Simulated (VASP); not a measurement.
**A VASP 6.6.1 relaxation on LaBi**

INCAR

```
SIGMA = 0.02
LCHARG = .FALSE.
NSW = 40
ISIF = 3
LASPH = .TRUE.
ENCUT = 600
NELM = 68
PREC = Accurate
EDIFF = 1E-7
GGA = PS
IBRION = 2
NBANDS = 20
LREAL = .FALSE.
LWAVE = .FALSE.
EDIFFG = -5E-3
ISMEAR = -1
```

KPOINTS

```
KPOINTS created by Atomic Simulation Environment
0
Gamma
6 6 6
0 0 0
```

POSCAR

```
La Bi
 1.0000000000000000
    -0.0000000000000000    3.3320965703455667    3.3320965703455667
     3.3320965703455667   -0.0000000000000000    3.3320965703455667
     3.3320965703455667    3.3320965703455667   -0.0000000000000000
 La  Bi
   1   1
Cartesian
 -0.0000000000000000 -0.0000000000000000  0.0000000000000000
  3.3320965703455667  3.3320965703455667  3.3320965703455667
```

The recommended PBE PAW datasets give the neutral cell 26 valence electrons.

Command

```
mpirun -np 1 vasp_std
```

Task: Predict the outcome of this run.

Result: It converged. Results: relaxed cell vector lengths 4.638, 4.638, 4.638 Å; relaxed cell volume 70.54 Å³.

OSZICAR

```
N       E                     dE             d eps       ncg     rms          rms(c)
DAV:   1     0.279410062860E+03    0.27941E+03   -0.12234E+04   648   0.198E+03
DAV:   2     0.237858024903E+02   -0.25562E+03   -0.24223E+03   792   0.345E+02
DAV:   3    -0.979850395811E+01   -0.33584E+02   -0.32674E+02   792   0.170E+02
DAV:   4    -0.117538179338E+02   -0.19553E+01   -0.19495E+01  1188   0.363E+01
DAV:   5    -0.118258537643E+02   -0.72036E-01   -0.71972E-01  1016   0.541E+00    0.264E+00
DAV:   6    -0.117646613518E+02    0.61192E-01   -0.15291E-01  1232   0.262E+00    0.147E+00
DAV:   7    -0.117422006605E+02    0.22461E-01   -0.68587E-02  1044   0.240E+00    0.400E-01
DAV:   8    -0.117440018896E+02   -0.18012E-02   -0.55272E-03  1128   0.541E-01    0.216E-01
DAV:   9    -0.117453601654E+02   -0.13583E-02   -0.51329E-03  1000   0.440E-01    0.579E-02
DAV:  10    -0.117456227186E+02   -0.26255E-03   -0.10769E-03  1240   0.160E-01    0.483E-02
...
DAV:   4    -0.117716211546E+02    0.94204E-04   -0.63269E-03  1016   0.666E-01    0.609E-02
DAV:   5    -0.117716438265E+02   -0.22672E-04   -0.55971E-04  1164   0.128E-01    0.563E-02
DAV:   6    -0.117716857123E+02   -0.41886E-04   -0.16996E-04  1028   0.974E-02    0.308E-02
DAV:   7    -0.117716975284E+02   -0.11816E-04   -0.23160E-04  1012   0.116E-01    0.289E-03
DAV:   8    -0.117716989620E+02   -0.14336E-05   -0.15614E-05  1084   0.278E-02    0.218E-03
DAV:   9    -0.117716985420E+02    0.41997E-06   -0.18374E-06  1116   0.850E-03    0.130E-03
DAV:  10    -0.117716984116E+02    0.13043E-06   -0.36668E-07  1112   0.455E-03    0.276E-04
DAV:  11    -0.117716985641E+02   -0.15251E-06   -0.18636E-08   500   0.134E-03    0.290E-04
DAV:  12    -0.117716985618E+02    0.23474E-08   -0.51625E-09   400   0.839E-04
   3 F= -.11771699E+02 E0= -.11771482E+02  d E =-.259389E-01
```

```csv
ionic step,ΔE (meV/atom),volume (Å³),largest force (eV/Å),pressure (GPa),electronic steps
1,0.0,73.99,0.000,-2.31,15
2,-7.5,68.43,0.000,1.71,13
3,-13.0,70.54,0.000,0.00,12
```

On sound settings the PBEsol relaxation ends at 70.54 Å³.

Run time: the VASP run behind this (2 atoms in its input) took 54 s on one MPI rank of Intel Xeon 6975P-C. The host was shared, so the time is rough.
